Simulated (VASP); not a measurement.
An input for the unnamed code (written as the equivalent of a VASP run, and not itself run):

Unnamed-code input:
```yaml
crystal:
  lattice:
    - [3.5056900, 0.0000000, 0.0000000]
    - [0.0000000, 3.5056900, 0.0000000]
    - [0.0000000, 0.0000000, 3.5056900]
  atoms:
    - { symbol: Ca, position: [0.0038910, -0.0005150, 0.0013260] }
    - { symbol: Pd, position: [0.4961090, 0.5005150, 0.4986740] }
kpoints:
  mp_grid: { grid: [6, 6, 6] }
hamiltonian:
  xc: lda
  pseudopotentials: { kind: paw }
magnetization: { noncollinear: true, spin_orbit: true }
scf:
  occupations: { method: gaussian, width: 0.05 }
  max_iter: 100
output: { forces: true, stress: true, eigenvalues: true }
```

**Question.** Write the VASP files for the same calculation (LDA+SOC).

**Answer.** This is not unique; one that fits is 
KPOINTS:
```
Automatic mesh
0
Gamma
6 6 6
0 0 0
```

**INCAR**
```
ALGO=Normal
LSORBIT=T
LNONCOLLINEAR=T
EDIFF=1E-6   # SCF stop (eV)
LREAL=F
ENCUT=300   # plane-wave cut-off (eV)
MAGMOM=0.0 0.0 0.0 0.0 0.0 0.0
NELM=100
PREC=Accurate
LASPH=T   # aspherical one-centre terms
GGA_COMPAT=F
LMAXMIX=4   # l cut-off of mixed one-centre charges
LWAVE=F
ISIF=2
ISMEAR=0   # Gaussian
LCHARG=F
LORBIT=11
SIGMA=0.05
SYSTEM=CaPd
```

File POSCAR:
```
CaPd
1.0
  3.5056900000   0.0000000000   0.0000000000
  0.0000000000   3.5056900000   0.0000000000
  0.0000000000   0.0000000000   3.5056900000
Ca Pd
1 1
Cart
  0.0136406398  -0.0018054304   0.0046485449
  1.7392043602   1.7546504304   1.7481964551
```

POTCAR, in this order: Ca_sv Pd (LDA.64 set). Program: vasp_ncl.

What does not carry over: each code has its own PAW files, so the cut-off isn't converted (ENCUT is set for VASP's; basis.ecutwfc is left out, and the unnamed code then takes the one that its files recommend); the unnamed code stops its SCF on the density residual and VASP on the energy change (EDIFF); the unnamed code's lda is the Perdew-Wang form, while the LDA potentials of VASP carry Perdew-Zunger's.

The structure comes from a computed database's CaPd entry; how it stands against other phases isn't given here. The cell was not relaxed at this level, atoms are displaced from their ideal sites. The run is one of a series of settings (GGA_COMPAT = .FALSE., LNONCOLLINEAR = .TRUE., LSORBIT = .TRUE., MAGMOM = 0.0 0.0 0.0 0.0 0.0 0.0, program vasp_ncl against the base run), some of them coarse on purpose.
